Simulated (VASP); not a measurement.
Here is the system:

```
AlB2
1.0
    1.49891    -2.59619     0.00000
    1.49891     2.59619     0.00000
    0.00000     0.00000     3.27111
Al B
1 2
Direct
  0.00000   0.00000   0.00000
  0.33333   0.66667   0.50000
  0.66667   0.33333   0.50000
```

Method: PBEsol GGA, VASP's PBE PAW potentials (set 64) (plane waves; VASP). Run with 600 eV cut-off, 18×18×14 Γ-centred mesh, first-order Methfessel-Paxton smearing of 0.10 eV, potentials Al B.

Each row applies one change to this cell, which was relaxed at other settings and keeps the small stress of the first row; at a fixed cut-off the stress holds a Pulay part, so it need not integrate to ΔE exactly. Stress is in GPa, positive when the cell is compressed.

| change | ΔE (meV/atom) | σxx | σyy | σzz | largest shear component, with its sign (GPa) | largest force (eV/Å) |
|---|---|---|---|---|---|---|
| none | 0.0 | 0.12 | 0.12 | -0.68 | 0.00 | 0.000 |
| biaxial strain of +0.5 % in the xy plane | 0.8 | -3.01 | -3.01 | -0.98 | 0.00 | 0.000 |
| biaxial strain of -0.5 % in the xy plane | 1.0 | 3.54 | 3.54 | -0.47 | 0.00 | 0.000 |
| biaxial strain of +1.0 % in the xy plane | [?] | [?] | [?] | [?] | [?] | [?] |
| biaxial strain of -1.0 % in the xy plane | [?] | [?] | [?] | [?] | [?] | [?] |
| biaxial strain of +1.5 % in the xy plane | 7.1 | -9.05 | -9.05 | -1.18 | 0.00 | 0.000 |
| biaxial strain of -1.5 % in the xy plane | 8.6 | 11.00 | 11.00 | -0.56 | 0.00 | 0.000 |
| biaxial strain of +2.0 % in the xy plane | 12.7 | -12.12 | -12.12 | -0.78 | 0.00 | 0.000 |
| biaxial strain of -2.0 % in the xy plane | 15.4 | 14.88 | 14.88 | -0.38 | 0.00 | 0.000 |
| biaxial strain of +2.5 % in the xy plane | 20.1 | -15.00 | -15.00 | -0.46 | 0.00 | 0.000 |
| biaxial strain of -2.5 % in the xy plane | 24.2 | 18.82 | 18.82 | -0.03 | 0.00 | 0.000 |
| biaxial strain of +3.0 % in the xy plane | 29.0 | -17.68 | -17.68 | -0.36 | 0.00 | 0.000 |
| biaxial strain of -3.0 % in the xy plane | 34.9 | 22.96 | 22.96 | 0.25 | 0.00 | 0.000 |

Question: Some entries are withheld; supply them.

Answer: 
- biaxial strain of +1.0 % in the xy plane, ΔE (meV/atom): 3.1
- biaxial strain of +1.0 % in the xy plane, σxx: -6.00
- biaxial strain of +1.0 % in the xy plane, σyy: -6.00
- biaxial strain of +1.0 % in the xy plane, σzz: -1.25
- biaxial strain of +1.0 % in the xy plane, largest shear component, with its sign (GPa): 0.00
- biaxial strain of +1.0 % in the xy plane, largest force (eV/Å): 0.000
- biaxial strain of -1.0 % in the xy plane, ΔE (meV/atom): 3.8
- biaxial strain of -1.0 % in the xy plane, σxx: 7.18
- biaxial strain of -1.0 % in the xy plane, σyy: 7.18
- biaxial strain of -1.0 % in the xy plane, σzz: -0.45
- biaxial strain of -1.0 % in the xy plane, largest shear component, with its sign (GPa): 0.00
- biaxial strain of -1.0 % in the xy plane, largest force (eV/Å): 0.000

Failed runs are left out, and for metals the shear rows, which the mesh's noise covers. The small σzz rises and falls irregularly with strain. In a metal on one fixed k-mesh with narrow smearing such wiggles are likely sampling noise, so the σzz entries, the two asked for included, hold for this mesh only and are not converged values.

The compound is AlB2 in the AlB2 type structure. The electron count is odd and the run is not spin-polarised, which forces a metal.
